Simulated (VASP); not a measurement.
# A VASP study of SiNi3 (LDA): structure first, properties next, part 3 of 7

What structure does SiNi3 take at this level, and what are its properties? The start is a computed cell from the Materials Project.

VASP 6.6.1, plane waves and PAW; the level of theory is named at each step.

So far. Step 5 (Magnetic order: antiferromagnetic, q = (1/2, 1/2, 1/2)): The energy lies +1.0 meV an atom from the first pattern, a difference of sampling, since both runs hold the same state. The moments fall under 0.1 μB, and the mesh shows no gap.

## 6. Magnetic order: antiferromagnetic, q = (1/2, 1/2, 0)

Level of this step: LDA, spin-polarised from an antiferromagnetic start; plane waves and PAW (Si, Ni) (VASP).

Next, a pattern with opposite moments, which needs a doubled cell; q is given in the reciprocal vectors of the primitive cell.

INCAR

```
SYSTEM = SiNi3
PREC = Accurate
ENCUT = 400
EDIFF = 1E-06
NELM = 100
ISMEAR = 1
SIGMA = 0.2
LREAL = .FALSE.
ALGO = Normal
GGA = CA
NBANDS = 46
ISPIN = 2
MAGMOM = 0 0 1 -1 1 -1 1 -1
LASPH = .TRUE.
LMAXMIX = 4
LORBIT = 11
LWAVE = .FALSE.
LCHARG = .FALSE.
KPAR = 8
ISIF = 2
```

POSCAR

```
SiNi3
1.0
    6.9274801200      0.0000000000      0.0000000000
    3.4637400600      3.4637400600      0.0000000000
    0.0000000000      0.0000000000      3.4637400600
Si Ni
2 6
Direct
    0.0000000000      0.0000000000      0.0000000000
    0.5000000000      0.0000000000      0.0000000000
    0.7500000000      0.5000000000      0.5000000000
    0.2500000000      0.5000000000      0.5000000000
    0.0000000000      0.5000000000      0.0000000000
    0.5000000000      0.5000000000      0.0000000000
    0.2500000000      0.0000000000      0.5000000000
    0.7500000000      0.0000000000      0.5000000000
```

KPOINTS

```
Automatic mesh
0
Gamma
7 7 7
0 0 0
```

PAW data sets: Si and Ni (LDA family, release 64).

Command:

```bash
$ mpirun -np 8 vasp_std
```

Log:

```text
[... set-up lines as in an earlier step ...]
 entering main loop
       N       E                     dE             d eps       ncg     rms          rms(c)
DAV:   1     0.445513200981E+03    0.44551E+03   -0.24575E+04 11776   0.166E+03
DAV:   2    -0.230336008693E+02   -0.46855E+03   -0.44616E+03 11776   0.362E+02
DAV:   3    -0.619952341781E+02   -0.38962E+02   -0.36845E+02 12610   0.132E+02
DAV:   4    -0.630281695322E+02   -0.10329E+01   -0.10278E+01 13624   0.222E+01
DAV:   5    -0.630593377196E+02   -0.31168E-01   -0.31160E-01 14536   0.325E+00    0.304E+01
DAV:   6    -0.626346100122E+02    0.42473E+00   -0.83978E+01 13414   0.116E+02    0.240E+01
DAV:   7    -0.559533396442E+02    0.66813E+01   -0.28787E+01 13446   0.672E+01    0.652E+00
DAV:   8    -0.562102907531E+02   -0.25695E+00   -0.24113E+00 17152   0.295E+01    0.711E+00
DAV:   9    -0.558293855039E+02    0.38091E+00   -0.82163E-01 13350   0.274E+01    0.204E+00
DAV:  10    -0.558028304734E+02    0.26555E-01   -0.15470E-01 14068   0.536E+00    0.758E-01
DAV:  11    -0.558012553295E+02    0.15751E-02   -0.24167E-02 13222   0.150E+00    0.421E-01
DAV:  12    -0.557998610132E+02    0.13943E-02   -0.13882E-03 18982   0.461E-01    0.135E-01
DAV:  13    -0.557998191234E+02    0.41890E-04   -0.65582E-04 12862   0.415E-01    0.659E-02
DAV:  14    -0.557998228213E+02   -0.36979E-05   -0.11619E-04 12714   0.145E-01    0.256E-02
DAV:  15    -0.557998224961E+02    0.32516E-06   -0.10333E-05 12710   0.378E-02    0.136E-02
DAV:  16    -0.557998209801E+02    0.15160E-05   -0.15110E-06  9734   0.130E-02    0.584E-03
DAV:  17    -0.557998208207E+02    0.15941E-06   -0.11355E-06  7228   0.125E-02
   1 F= -.55799821E+02 E0= -.55803235E+02  d E =0.102425E-01  mag=    -0.0000
```

The job ended after 64 s (8 MPI ranks of AMD EPYC 7R43, shared host; peak memory 2.7 GiB; 8.4 min of CPU time).

Parts of OUTCAR (step 6):

```text
   k-points           NKPTS =     64   k-points in BZ     NKDIM =     64   number of bands    NBANDS=     46

   ENCUT  =  400.0 eV  29.40 Ry    5.42 a.u.  11.30  7.99  5.65*2*pi/ulx,y,z

   NELECT =      68.0000    total number of electrons

 E-fermi :  10.9746

 spin component 1
 k-point     1 :       0.0000    0.0000    0.0000
  band No.  band energies     occupation
    ...
     29      10.1066      1.00000
     30      10.1066      1.00000
     31      10.3537      1.00005
     32      10.3565      1.00006
     33      10.6861      1.03013
     34      11.0143      0.33573
     35      11.0169      0.32554
     36      11.0169      0.32553
     37      11.6897     -0.00000
     38      11.6897     -0.00000
    ...

 k-point     2 :       0.1429    0.0000    0.0000
  band No.  band energies     occupation
    ...
     29      10.1648      1.00000
     30      10.1746      1.00000
     31      10.3459      1.00004
     32      10.3968      1.00017
     33      10.6320      1.01798
     34      10.9850      0.45632
     35      11.1973     -0.03325
     36      11.2964     -0.02267
     37      11.6900     -0.00000
     38      11.9750     -0.00000
    ...

  Total       -4.0195965     -4.0195965     -3.9962009      0.0002427      0.0000000      0.0000000
  in kB      -77.4867010    -77.4867010    -77.0356987      0.0046790      0.0000000      0.0000000
  external PRESSURE =     -77.3363669 kB  Pullay stress =       0.0000000 kB

 POSITION                                       TOTAL-FORCE (eV/Angst)
 -----------------------------------------------------------------------------------
      0.00000      0.00000      0.00000        -0.000000     -0.000000      0.000000
      3.46374      0.00000      0.00000        -0.000000     -0.000000     -0.000000
      6.92748      1.73187      1.73187        -0.000000      0.000000      0.000000
      3.46374      1.73187      1.73187        -0.000000      0.000000      0.000000
      1.73187      1.73187      0.00000         0.000000      0.000000      0.000000
      5.19561      1.73187      0.00000         0.000000      0.000000     -0.000000
      1.73187      0.00000      1.73187         0.000000     -0.000000      0.000000
      5.19561      0.00000      1.73187         0.000000     -0.000000     -0.000000
 -----------------------------------------------------------------------------------
    total drift:                                0.000000      0.000000     -0.000000

  FREE ENERGIE OF THE ION-ELECTRON SYSTEM (eV)
  ---------------------------------------------------
  free  energy   TOTEN  =       -55.7998208207 eV

  energy  without entropy=      -55.8100633068  energy(sigma->0) =      -55.80323498

 magnetization (x)
# of ion       s       p       d       tot
------------------------------------------
    1        0.000   0.000   0.000   0.000
    2       -0.000  -0.000   0.000  -0.000
    3       -0.000  -0.000   0.000   0.000
    4        0.000   0.000  -0.000  -0.000
    5       -0.000  -0.000   0.000   0.000
    6        0.000   0.000  -0.000  -0.000
    7       -0.000  -0.000   0.000   0.000
    8        0.000   0.000  -0.000  -0.000
--------------------------------------------------
tot          0.000   0.000   0.000   0.000

[... 1 part as in an earlier step ...]

[... 14 further parts left out ...]
```

Numbers from this step:

| Item | Value |
| --- | --- |
| SCF cycles | 17 |
| irreducible k-points | 64 |
| symmetry operations | 4 |
| free energy (TOTEN) | -55.7998 eV |
| energy at zero smearing | -55.8032 eV |
| Fermi energy | 10.97 eV |
| pressure | -7.734 GPa |

The energy lies +0.7 meV an atom from the first pattern, a difference of sampling, since both runs hold the same state. The moments fall under 0.1 μB, and the mesh shows no gap.

## 7. The orders side by side

This step: collinear orders at LDA; plane waves and PAW (VASP 6.6.1).

Derived from the runs above.

Patterns, by row:

```csv
start,atoms,energy less that of the first (meV/atom),largest site moment (μB),end state
ferromagnetic,4,0,0,non-magnetic
antiferromagnetic within the cell,4,0,0,non-magnetic
"antiferromagnetic, q = (0, 0, 1/2)",8,0.4,0,non-magnetic
"antiferromagnetic, q = (1/2, 1/2, 1/2)",8,1,0,non-magnetic
"antiferromagnetic, q = (1/2, 1/2, 0)",8,0.7,0,non-magnetic
```

All patterns lost their moments. Runs that ended non-magnetic differ by up to 1.0 meV an atom among themselves, which is the error from the unlike meshes of the cells. The session goes on with moments started at or near zero.

## 8. Relaxing cell and atoms (LDA)

This step: LDA, zero-moment start; plane waves and PAW (Si, Ni) (VASP 6.6.1).

System of this step: SiNi3. It takes space group Pm-3m (No. 221, cubic). The conventional cell has a = 3.464 Å, b = 3.464 Å, c = 3.464 Å, α = 90.00°, β = 90.00°, γ = 90.00°. Nearest to Si lie 12 Ni at 2.45 Å. Ni has 4 Si at 2.45 Å and 8 Ni at 2.45 Å nearest. Farther neighbours are not listed.

The start need not lie at this functional's minimum. ISIF = 3 frees volume, shape and positions, and EDIFFG sets the threshold on forces and stress at which the search stops.

Changes to INCAR since step 6:

```diff
@@ -10,5 +10,5 @@
 GGA = CA
-NBANDS = 46
+NBANDS = 25
 ISPIN = 2
-MAGMOM = 0 0 1 -1 1 -1 1 -1
+MAGMOM = -0 0 0 0
 LASPH = .TRUE.
@@ -19,2 +19,5 @@
 KPAR = 8
-ISIF = 2
+IBRION = 2
+NSW = 60
+ISIF = 3
+EDIFFG = -0.01
```

POSCAR

```
SiNi3
1.0
    3.4637400600      0.0000000000      0.0000000000
    0.0000000000      3.4637400600      0.0000000000
    0.0000000000      0.0000000000      3.4637400600
Si Ni
1 3
Direct
    0.0000000000      0.0000000000      0.0000000000
    0.0000000000      0.5000000000      0.5000000000
    0.5000000000      0.5000000000      0.0000000000
    0.5000000000      0.0000000000      0.5000000000
```

KPOINTS

```
Automatic mesh
0
Gamma
8 8 8
0 0 0
```

Command:

```bash
$ mpirun -np 8 vasp_std
```

Log:

```text
[... set-up lines as in an earlier step ...]
 entering main loop
       N       E                     dE             d eps       ncg     rms          rms(c)
DAV:   1     0.175092109484E+03    0.17509E+03   -0.12774E+04  3556   0.152E+03
DAV:   2    -0.224007735945E+02   -0.19749E+03   -0.18592E+03  3509   0.300E+02
DAV:   3    -0.316036902598E+02   -0.92029E+01   -0.89068E+01  4027   0.863E+01
DAV:   4    -0.317649831873E+02   -0.16129E+00   -0.16104E+00  4073   0.104E+01
DAV:   5    -0.317699950846E+02   -0.50119E-02   -0.50115E-02  4398   0.170E+00    0.205E+01
DAV:   6    -0.313279734217E+02    0.44202E+00   -0.33158E+01  4034   0.104E+02    0.165E+01
DAV:   7    -0.280085680135E+02    0.33194E+01   -0.11374E+01  4092   0.583E+01    0.426E+00
DAV:   8    -0.279119279381E+02    0.96640E-01   -0.35396E-01  4202   0.509E+00    0.125E+00
DAV:   9    -0.278990099555E+02    0.12918E-01   -0.15744E-02  5189   0.146E+00    0.466E-01
DAV:  10    -0.278969165391E+02    0.20934E-02   -0.18736E-03  4185   0.376E-01    0.132E-01
DAV:  11    -0.278968291919E+02    0.87347E-04   -0.22748E-04  5271   0.226E-01    0.413E-02
DAV:  12    -0.278968266897E+02    0.25022E-05   -0.38896E-05  3862   0.625E-02    0.197E-02
DAV:  13    -0.278968251392E+02    0.15505E-05   -0.39303E-06  4298   0.183E-02    0.930E-03
DAV:  14    -0.278968245839E+02    0.55534E-06   -0.70203E-07  1894   0.942E-03
   1 F= -.27896825E+02 E0= -.27897349E+02  d E =-.278968E+02  mag=    -0.0000
 curvature:   0.00 expect dE= 0.000E+00 dE for cont linesearch  0.000E+00
 trial: gam= 0.00000 g(F)=  0.000E+00 g(S)=  0.147E+00 ort = 0.000E+00 (trialstep = 0.100E+01)
 search vector abs. value=  0.147E+00
 bond charge predicted
       N       E                     dE             d eps       ncg     rms          rms(c)
DAV:   1    -0.310257187988E+02   -0.31289E+01   -0.29068E+01  3544   0.822E+01    0.158E+01
DAV:   2    -0.300622740262E+02    0.96344E+00   -0.21378E+01  4042   0.891E+01    0.107E+01
DAV:   3    -0.279825669613E+02    0.20797E+01   -0.64801E+00  4062   0.460E+01    0.276E+00
DAV:   4    -0.278865363974E+02    0.96031E-01   -0.16144E-01  4406   0.405E+00    0.111E+00
DAV:   5    -0.278695403123E+02    0.16996E-01   -0.11231E-02  4962   0.123E+00    0.379E-01
DAV:   6    -0.278690420719E+02    0.49824E-03   -0.32618E-03  3562   0.528E-01    0.774E-02
DAV:   7    -0.278690369182E+02    0.51537E-05   -0.20945E-04  4702   0.170E-01    0.358E-02
DAV:   8    -0.278690294914E+02    0.74268E-05   -0.23805E-05  4637   0.640E-02    0.121E-02
DAV:   9    -0.278690287821E+02    0.70926E-06   -0.40184E-06  3902   0.258E-02
   2 F= -.27869029E+02 E0= -.27869272E+02  d E =0.277958E-01  mag=     0.0000
[...]
3 F= -.27929110E+02 E0= -.27929496E+02  d E =-.322858E-01  mag=    -0.0000
 curvature:  -0.20 expect dE=-0.181E-04 dE for cont linesearch -0.181E-04
 ZBRENT: interpolating
 opt :   0.4385  next Energy=   -27.929128 (dE=-0.323E-01)
 bond charge predicted
       N       E                     dE             d eps       ncg     rms          rms(c)
DAV:   1    -0.279294079753E+02   -0.29743E-03   -0.26445E-03  3543   0.811E-01    0.151E-01
DAV:   2    -0.279293608100E+02    0.47165E-04   -0.22100E-03  4046   0.888E-01    0.111E-01
DAV:   3    -0.279291211191E+02    0.23969E-03   -0.60708E-04  4054   0.472E-01    0.244E-02
DAV:   4    -0.279291119805E+02    0.91387E-05   -0.14908E-05  3955   0.331E-02    0.449E-03
DAV:   5    -0.279291117376E+02    0.24293E-06   -0.56641E-07  2194   0.887E-03
   4 F= -.27929112E+02 E0= -.27929495E+02  d E =-.322872E-01  mag=    -0.0000
 curvature:  -0.19 expect dE=-0.328E-05 dE for cont linesearch -0.328E-05
 trial: gam= 0.00000 g(F)=  0.217E-65 g(S)=  0.169E-04 ort =-0.158E-02 (trialstep = 0.888E+00)
 search vector abs. value=  0.169E-04
 reached required accuracy - stopping structural energy minimisation
```

Elapsed: 21 s, on 8 MPI ranks; peak memory 1.1 GiB; 2.7 min of CPU time.

Parts of OUTCAR (step 8):

```text
   k-points           NKPTS =     35   k-points in BZ     NKDIM =     35   number of bands    NBANDS=     25

   NELECT =      34.0000    total number of electrons

 E-fermi :  11.4800

 spin component 1
 k-point     1 :       0.0000    0.0000    0.0000
  band No.  band energies     occupation
    ...
     12      10.5796      1.00000
     13      10.5796      1.00000
     14      10.8342      1.00002
     15      10.8342      1.00002
     16      11.1850      1.02877
     17      11.5304      0.29407
     18      11.5304      0.29407
     19      11.5304      0.29407
     20      16.9676      0.00000
     21      18.2159      0.00000
    ...

 k-point     2 :       0.1250    0.0000    0.0000
  band No.  band energies     occupation
    ...
     12      10.6488      1.00000
     13      10.6488      1.00000
     14      10.8282      1.00002
     15      10.8372      1.00003
     16      11.1007      1.01101
     17      11.5306      0.29326
     18      11.9340     -0.00304
     19      11.9340     -0.00304
     20      17.2667      0.00000
     21      18.1601      0.00000
    ...

  Total        0.0215956      0.0215956      0.0215956     -0.0000000      0.0000000     -0.0000000
  in kB        0.8598193      0.8598193      0.8598193     -0.0000000      0.0000000     -0.0000000
  external PRESSURE =       0.8598193 kB  Pullay stress =       0.0000000 kB

 POSITION                                       TOTAL-FORCE (eV/Angst)
 -----------------------------------------------------------------------------------
      0.00000      0.00000      0.00000        -0.000000     -0.000000      0.000000
      0.00000      1.71340      1.71340         0.000000      0.000000      0.000000
      1.71340      1.71340     -0.00000        -0.000000     -0.000000      0.000000
      1.71340      0.00000      1.71340         0.000000      0.000000      0.000000
 -----------------------------------------------------------------------------------
    total drift:                                0.000000     -0.000000     -0.000000

  FREE ENERGIE OF THE ION-ELECTRON SYSTEM (eV)
  ---------------------------------------------------
  free  energy   TOTEN  =       -27.9291117376 eV

  energy  without entropy=      -27.9302612459  energy(sigma->0) =      -27.92949491

 reached required accuracy - stopping structural energy minimisation

 magnetization (x)
# of ion       s       p       d       tot
------------------------------------------
    1       -0.000  -0.000   0.000  -0.000
    2        0.000   0.000   0.000   0.000
    3        0.000   0.000   0.000   0.000
    4        0.000   0.000   0.000   0.000
--------------------------------------------------
tot          0.000  -0.000   0.000   0.000

[... 5 parts as in an earlier step ...]

[... 11 further parts left out ...]
```

This run allows spin, but its moments start at zero, where symmetry between the spins tends to hold them, although Ni can carry a moment. The run keeps the 48 symmetry operations of its start, so it cannot find a distortion of lower symmetry.

Step by step:

```csv
step,energy less that of the first step (eV),largest force (eV/Å),pressure (GPa),volume (Å³)
1,0.0000,0.0000,-7.77,41.56
2,0.0278,0.0000,12.08,38.60
3,-0.0323,0.0000,-0.20,40.27
4,-0.0323,0.0000,0.09,40.24
```

```csv
"conventional cell, symmetrised",before,after,change
a (Å),3.464,3.427,-1.1 %
b (Å),3.464,3.427,-1.1 %
c (Å),3.464,3.427,-1.1 %
volume (Å³/atom),10.39,10.06,-3.2 %
```

Final coordinates:

```xyz
4
Lattice="3.4268 0.0000 0.0000 0.0000 3.4268 0.0000 0.0000 0.0000 3.4268" Properties=species:S:1:pos:R:3 pbc="T T T"
Si    0.0000    0.0000    0.0000
Ni    0.0000    1.7134    1.7134
Ni    1.7134    1.7134    0.0000
Ni    1.7134    0.0000    1.7134
```

This step gave:

| Quantity | Value |
| --- | --- |
| electrons | 34 |
| bands | 25 |
| irreducible k-points | 35 |
| symmetry operations | 48 |
| free energy (TOTEN) | -27.93 eV |
| energy at zero smearing | -27.93 eV |
| Fermi energy | 11.48 eV |
| pressure | 0.08598 GPa |
| SCF cycles over all ionic steps | 36 |

It ends with forces that vanish by symmetry and a pressure of 0.09 GPa.

(Continued in part 4 of 7.)

[Lines on the potential files, build, host, timing and source positions are cut from VASP's logs without a mark.]

[Logs are printed without paths, hosts, clocks, repeated set-up lines and the standing remarks that a program may print on its own settings, such as how far it seeks lower states.]

[Hosts, paths, dates, database ids (printed as entryN), source tags and the programs' standing remarks are cut or masked in the printed files.]

[A measured line is paired with the nearest computed mode of its activity, which favours agreement.]

[In band tables of VASP the shares of atoms and orbitals are scaled to a sum of 1 inside the atoms' spheres.]
